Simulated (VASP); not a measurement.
# ScIr3 (Fm-3m) in VASP: relaxation of cell and atoms with PBEsol

Aim: the relaxation of cell and atoms of ScIr3 with PBEsol.

All numbers are computed with VASP 6.6.1; they aren't measurements. Logs are shortened: lines on timing, memory, paths and dates and some standing lists are left out, and cuts for length are marked.

**1. The cell of the first run**

Symmetry: Fm-3m, No. 225, cubic system. The conventional cell has a = 6.254 Å, b = 6.254 Å, c = 6.254 Å, α = 90.00°, β = 90.00°, γ = 90.00°. Within 3.6 Å of Sc (site symmetry m-3m) lie 14 Ir at 2.71 to 3.13 Å. Ir (site symmetry m-3m) has 8 Ir at 2.71 Å and 6 Sc at 3.13 Å within 3.6 Å. Within 3.6 Å of Ir (site symmetry -43m) lie 4 Sc at 2.71 Å and 10 Ir at 2.71 to 3.13 Å.

**2. Relaxation of cell and atoms, PBEsol**

INCAR

```
SYSTEM = ScIr3
PREC = Accurate
ENCUT = 500
EDIFF = 1E-7
ISMEAR = 1
SIGMA = 0.1
LREAL = .False.
LASPH = .True.
NELM = 120
ALGO = Normal
ISIF = 3
LWAVE = .False.
LCHARG = .False.
GGA = PS
IBRION = 2
NSW = 80
EDIFFG = -0.03
GGA_COMPAT = .False.
NELMIN = 4
```

KPOINTS

```
regular mesh
0
Gamma
  7 7 7
  0 0 0
```

POSCAR

```
ScIr3
1.0
    0.0000000000      3.1267518415      3.1267518415
    3.1267518415      0.0000000000      3.1267518415
    3.1267518415      3.1267518415      0.0000000000
Sc Ir
1 3
Direct
    0.0000000000      0.0000000000      0.0000000000
    0.5000000000      0.5000000000      0.5000000000
    0.2500000000      0.2500000000      0.2500000000
    0.7500000000      0.7500000000      0.7500000000
```

Potentials or basis: VASP PAW PBE potentials, release 64 (Sc_sv, Ir).

The run is started by

```console
cat potpaw_PBE.64/Sc_sv/POTCAR potpaw_PBE.64/Ir/POTCAR > POTCAR
mpirun -np 1 vasp_std > vasp.out
```

OUTCAR:

```text
SYSTEM = ScIr3
   PREC = Accurate
   ENCUT = 500
   EDIFF = 1E-7
   ISMEAR = 1
   LREAL = .False.
   LASPH = .True.
   NELM = 120
   ISIF = 3
   GGA = PS
   IBRION = 2
   NSW = 80
   EDIFFG = -0.03
   NELMIN = 4

 ion  position               nearest neighbor table
   1  0.000  0.000  0.000-   4 2.71   4 2.71   4 2.71   3 2.71   4 2.71   3 2.71   3 2.71   3 2.71
                             2 3.13   2 3.13   2 3.13   2 3.13   2 3.13   2 3.13
   2  0.500  0.500  0.500-   3 2.71   3 2.71   3 2.71   3 2.71   4 2.71   4 2.71   4 2.71   4 2.71
                             1 3.13   1 3.13   1 3.13   1 3.13   1 3.13   1 3.13
   3  0.250  0.250  0.250-   1 2.71   1 2.71   1 2.71   1 2.71   2 2.71   2 2.71   2 2.71   2 2.71
                             4 3.13   4 3.13   4 3.13   4 3.13   4 3.13   4 3.13
   4  0.750  0.750  0.750-   2 2.71   2 2.71   2 2.71   1 2.71   2 2.71   1 2.71   1 2.71   1 2.71
                             3 3.13   3 3.13   3 3.13   3 3.13   3 3.13   3 3.13

  LATTYP: Found a face centered cubic cell.
 ALAT       =     6.2535036830

  Lattice vectors:

 A1 = (   0.0000000000,   3.1267518415,   3.1267518415)
 A2 = (   3.1267518415,   0.0000000000,   3.1267518415)
 A3 = (   3.1267518415,   3.1267518415,   0.0000000000)

Analysis of symmetry for initial positions (statically):
=====================================================================
 Subroutine PRICEL returns:
 Original cell was already a primitive cell.

 Routine SETGRP: Setting up the symmetry group for a
 face centered cubic supercell.

 Subroutine GETGRP returns: Found 48 space group operations
 (whereof 48 operations were pure point group operations)
 out of a pool of 48 trial point group operations.

The static configuration has the point symmetry O_h .

Analysis of symmetry for dynamics (positions and initial velocities):
=====================================================================
 Subroutine PRICEL returns:
 Original cell was already a primitive cell.

 Routine SETGRP: Setting up the symmetry group for a
 face centered cubic supercell.

 Subroutine GETGRP returns: Found 48 space group operations
 (whereof 48 operations were pure point group operations)
 out of a pool of 48 trial point group operations.

The dynamic configuration has the point symmetry O_h .

 Subroutine INISYM returns: Found 48 space group operations
 (whereof 48 operations are pure point group operations),
 and found     1 'primitive' translations

----------------------------------------------------------------------------------------

                                     Primitive cell

  volume of cell :      61.1379

  direct lattice vectors                    reciprocal lattice vectors
     0.000000000  3.126751841  3.126751841    -0.159910356  0.159910356  0.159910356
     3.126751841  0.000000000  3.126751841     0.159910356 -0.159910356  0.159910356
     3.126751841  3.126751841  0.000000000     0.159910356  0.159910356 -0.159910356

  length of vectors
     4.421894860  4.421894860  4.421894860     0.276972861  0.276972861  0.276972861

  position of ions in fractional coordinates (direct lattice)
     0.000000000  0.000000000  0.000000000
     0.500000000  0.500000000  0.500000000
     0.250000000  0.250000000  0.250000000
     0.750000000  0.750000000  0.750000000

  ion indices of the primitive-cell ions
   primitive index   ion index
                 1           1
                 2           2
                 3           3
                 4           4

----------------------------------------------------------------------------------------

 KPOINTS: regular mesh

Automatic generation of k-mesh.
 Grid dimensions read from file:
 generate k-points for:    7    7    7

 Generating k-lattice:

  Cartesian coordinates                     Fractional coordinates (reciprocal lattice)
    -0.022844337  0.022844337  0.022844337     0.142857143  0.000000000  0.000000000
     0.022844337 -0.022844337  0.022844337     0.000000000  0.142857143  0.000000000
     0.022844337  0.022844337 -0.022844337     0.000000000  0.000000000  0.142857143

  Length of vectors
     0.039567552  0.039567552  0.039567552

  Shift w.r.t. Gamma in fractional coordinates (k-lattice)
     0.000000000  0.000000000  0.000000000

 Subroutine IBZKPT returns following result:
 ===========================================

 Found     20 irreducible k-points:

 Following reciprocal coordinates:
            Coordinates               Weight
  0.000000  0.000000  0.000000      1.000000
  0.142857  0.000000  0.000000      8.000000
  0.285714  0.000000  0.000000      8.000000
  0.428571  0.000000  0.000000      8.000000
  0.142857  0.142857  0.000000      6.000000
  0.285714  0.142857  0.000000     24.000000
[... 12 lines left out ...]
 -0.428571  0.428571  0.142857     24.000000
 -0.285714  0.428571  0.142857     24.000000
   k-points           NKPTS =     20   k-points in BZ     NKDIM =     20   number of bands    NBANDS=     23
   number of dos      NEDOS =    301   number of ions     NIONS =      4
   total plane-waves  NPLWV =  32768
   dimension x,y,z NGX =    32 NGY =   32 NGZ =   32
   dimension x,y,z NGXF=    64 NGYF=   64 NGZF=   64
   ions per type =               1   3
   NGX,Y,Z   is equivalent  to a cutoff of  12.03, 12.03, 12.03 a.u.
   NGXF,Y,Z  is equivalent  to a cutoff of  24.06, 24.06, 24.06 a.u.
 SYSTEM =  ScIr3
   PREC   = accura    normal or accurate (medium, high low for compatibility)
   ISTART =      0    job   : 0-new  1-cont  2-samecut
   ICHARG =      2    charge: 1-file 2-atom 10-const
   ISPIN  =      1    spin polarized calculation?
   LNONCOLLINEAR =      F non collinear calculations
   LSORBIT =      F    spin-orbit coupling
   LASPH  =      T    aspherical Exc in radial PAW
   ENCUT  =  500.0 eV  36.75 Ry    6.06 a.u.   8.06  8.06  8.06*2*pi/ulx,y,z
   NELM   =    120;   NELMIN=  4; NELMDL= -5     # of ELM steps
   EDIFF  = 0.1E-06   stopping-criterion for ELM
   LREAL  =      F    real-space projection
   EDIFFG = -.3E-01   stopping-criterion for IOM
   NSW    =     80    number of steps for IOM
   IBRION =      2    ionic relax: 0-MD 1-quasi-New 2-CG
   NFREE  =      1    steps in history (QN), initial steepest desc. (CG)
   ISIF   =      3    stress and relaxation
   ISYM   =      2    0-nonsym 1-usesym 2-fastsym
   POTIM  = 0.5000    time-step for ionic-motion
   TEBEG  =    0.0;   TEEND  =   0.0 temperature during run
   PSTRESS=    0.0 pullay stress
   NELECT =      38.0000    total number of electrons
   NUPDOWN=      -1.0000    fix difference up-down
   EMIN   =  10.00;   EMAX   =-10.00  energy-range for DOS
   EFERMI =   0.00;   METHOD = LEGACY
   ISMEAR =     1;   SIGMA  =   0.10  broadening in eV -4-tet -1-fermi 0-gaus
   EFERMI_NEDOS =   21; number of points for ismear=-14 and -15
   IALGO  =     38    algorithm
   IMIX   =      4    mixing-type and parameters
     AMIX     =   0.40;   BMIX     =  1.00
     AMIX_MAG =   1.60;   BMIX_MAG =  1.00
  volume/ion in A,a.u.               =      15.28       103.14
  Fermi-wavevector in a.u.,A,eV,Ry     =   1.397116  2.640167 26.557681  1.951934
  Thomas-Fermi vector in A             =   2.520404
   LORBIT       =      0    0 simple, 1 ext, 2 COOP (PROOUT), +10 PAW based schemes
   GGA     = PS    functional components
   LHFCALC =     F    Hartree Fock is set to
   AEXX    =    0.0000 exact exchange contribution
   IVDW    =     0    specifies the selected vdW correction
   LEPSILON=     F    determine dielectric tensor
   LRPA    =     F    only Hartree local field effects (RPA)
 conjugate gradient relaxation of ions
 non-spin polarized calculation
 Methfessel and Paxton  Order N= 1 SIGMA  =   0.10
  energy-cutoff  :      500.00
  volume of cell :       61.14
 maximum number of plane-waves:      1567
   NGX = 17   NGY = 17   NGZ = 17

--------------------------------------- Ionic step        1  -------------------------------------------

 number of electron      38.0000004 magnetization

 Free energy of the ion-electron system (eV)
  ---------------------------------------------------
  ext. energy  EPLUGINS =         0.00000000
  ---------------------------------------------------
  free energy    TOTEN  =       -36.34550859 eV

  energy without entropy =      -36.33762491  energy(sigma->0) =      -36.34288070

------------------------ aborting loop because EDIFF is reached ----------------------------------------

  FORCE on cell =-STRESS in cart. coord.  units (eV):
  Direction    XX          YY          ZZ          XY          YZ          ZX
  --------------------------------------------------------------------------------------
  -------------------------------------------------------------------------------------
  Total        0.2513374      0.2513374      0.2513374      0.0000000      0.0000000     -0.0000000
  in kB        6.5865409      6.5865409      6.5865409      0.0000000      0.0000000     -0.0000000
  external PRESSURE =       6.5865409 kB  Pullay stress =       0.0000000 kB

 VOLUME and BASIS-vectors are now :
 -----------------------------------------------------------------------------
  energy-cutoff  :      500.00
  volume of cell :       61.14
      direct lattice vectors                 reciprocal lattice vectors
     0.000000000  3.126751841  3.126751841    -0.159910356  0.159910356  0.159910356
     3.126751841  0.000000000  3.126751841     0.159910356 -0.159910356  0.159910356
     3.126751841  3.126751841  0.000000000     0.159910356  0.159910356 -0.159910356
[... 39 lines left out ...]
 POSITION                                       TOTAL-FORCE (eV/Angst)
 -----------------------------------------------------------------------------------
      0.00000      0.00000      0.00000        -0.000000     -0.000000     -0.000000
      3.13623      3.13623      3.13623        -0.000000     -0.000000     -0.000000
      1.56811      1.56811      1.56811         0.000000      0.000000     -0.000000
      4.70434      4.70434      4.70434        -0.000000     -0.000000      0.000000
 -----------------------------------------------------------------------------------
    total drift:                                0.000000     -0.000000      0.000000

  FREE ENERGIE OF THE ION-ELECTRON SYSTEM (eV)
  ---------------------------------------------------
  free  energy   TOTEN  =       -36.3438511725 eV

  energy  without entropy=      -36.3357956185  energy(sigma->0) =      -36.34116599

--------------------------------------- Ionic step        3  -------------------------------------------

 number of electron      38.0000004 magnetization

 Free energy of the ion-electron system (eV)
  ---------------------------------------------------
  ext. energy  EPLUGINS =         0.00000000
  ---------------------------------------------------
  free energy    TOTEN  =       -36.34583396 eV

  energy without entropy =      -36.33790114  energy(sigma->0) =      -36.34318969

 E-fermi :   8.2244     XC(G=0): -13.2412

 val. band max:        8.2120823557   @ k =  -0.4286   0.2857   0.0000
 cond. band min:       8.2350478621   @ k =   0.2857   0.2857   0.0000
 fundamental gap:      0.0229655064
 Fermi energy:         8.2243774819

 k-point     1 :       0.0000    0.0000    0.0000
  band No.  band energies     occupation
      1     -40.3139      2.00000
      2     -19.1366      2.00000
      3     -19.1366      2.00000
      4     -19.1366      2.00000
      5      -1.0053      2.00000
      6       2.3271      2.00000
[... 15 lines left out ...]
     22      11.6002      0.00000
     23      11.6002      0.00000
[... 514 lines left out ...]
 POSITION                                       TOTAL-FORCE (eV/Angst)
 -----------------------------------------------------------------------------------
      0.00000      0.00000      0.00000        -0.000000      0.000000     -0.000000
      3.12948      3.12948      3.12948        -0.000000      0.000000     -0.000000
      1.56474      1.56474      1.56474        -0.000000     -0.000000      0.000000
      4.69421      4.69421      4.69421         0.000000      0.000000     -0.000000
 -----------------------------------------------------------------------------------
    total drift:                                0.000000     -0.000000      0.000000

  FREE ENERGIE OF THE ION-ELECTRON SYSTEM (eV)
  ---------------------------------------------------
  free  energy   TOTEN  =       -36.3458339609 eV

  energy  without entropy=      -36.3379011435  energy(sigma->0) =      -36.34318969

 reached required accuracy - stopping structural energy minimisation
```

It took 51 s on 1 thread of Intel Xeon 8481C, shared host; peak memory 0.2 GiB.

Results:

- Free energy: -36.3458 eV
- Relaxed volume: 15.32 Å³/atom
- Relaxed cell: a = 4.426 Å, b = 4.426 Å, c = 4.426 Å, α = 60.00°, β = 60.00°, γ = 60.00°
- Space group after relaxing (to 0.1 Å): Fm-3m (No. 225)
- Energy gained by relaxing: 0.1 meV/atom
- Ionic steps: 3
- Pressure after relaxing: 0.0 GPa
- Band gap on the k mesh: zero (bands 19 and 20 overlap by 0.23 eV)

Step by step:
```tsv
step	energy change (eV)	largest force (eV/Å)	pressure (GPa)	volume (Å³)
1	0.0000	0.0000	0.66	61.14
2	0.0017	0.0000	-1.58	61.70
3	-0.0003	0.0000	0.00	61.30
```

Final structure:
```yaml
crystal:
  lattice:
    - [0.00000, 3.12948, 3.12948]
    - [3.12948, 0.00000, 3.12948]
    - [3.12948, 3.12948, 0.00000]
  atoms:
    - { symbol: Sc, position: [0.00000, 0.00000, 0.00000] }
    - { symbol: Ir, position: [0.50000, 0.50000, 0.50000] }
    - { symbol: Ir, position: [0.25000, 0.25000, 0.25000] }
    - { symbol: Ir, position: [0.75000, 0.75000, 0.75000] }
```

Caveat: the PAW data sets were made with another functional, which shifts forces and pressure a little; spin-orbit coupling is left out, which moves the levels of the heavy elements.

The gap in the log of VASP goes by the Fermi energy; the results here count the filled bands.